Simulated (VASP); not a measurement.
Given:

```yaml
crystal:
  lattice:
    - [3.06139, 0.00000, 0.00000]
    - [0.00000, 3.06139, 0.00000]
    - [0.00000, 0.00000, 3.77477]
  atoms:
    - { symbol: Hg, position: [0.00000, 0.00000, 0.00000] }
    - { symbol: Pd, position: [0.50000, 0.50000, 0.50000] }
```

Level of theory: PBE GGA, VASP's PBE PAW potentials (set 64) (plane waves; VASP). Settings: 175 eV cut-off, 11×11×9 Γ-centred mesh, first-order Methfessel-Paxton smearing of 0.10 eV, potentials Hg Pd.

At this cut-off the stress carries a Pulay error, which pulls relaxed volumes low.

Q: Give the stress tensor in GPa (positive for a compressed cell).

A: 
```
-116.43     0.00     0.00
   0.00  -116.43     0.00
   0.00     0.00  -114.87
```
The pressure is its mean diagonal, -115.91 GPa.

The structure comes from a computed database's HgPd entry (P4/mmm); how it stands against other phases isn't given here. The cell was not relaxed at this level. The run is one of a series of settings (ENCUT = 175 against the base run), some of them coarse on purpose.
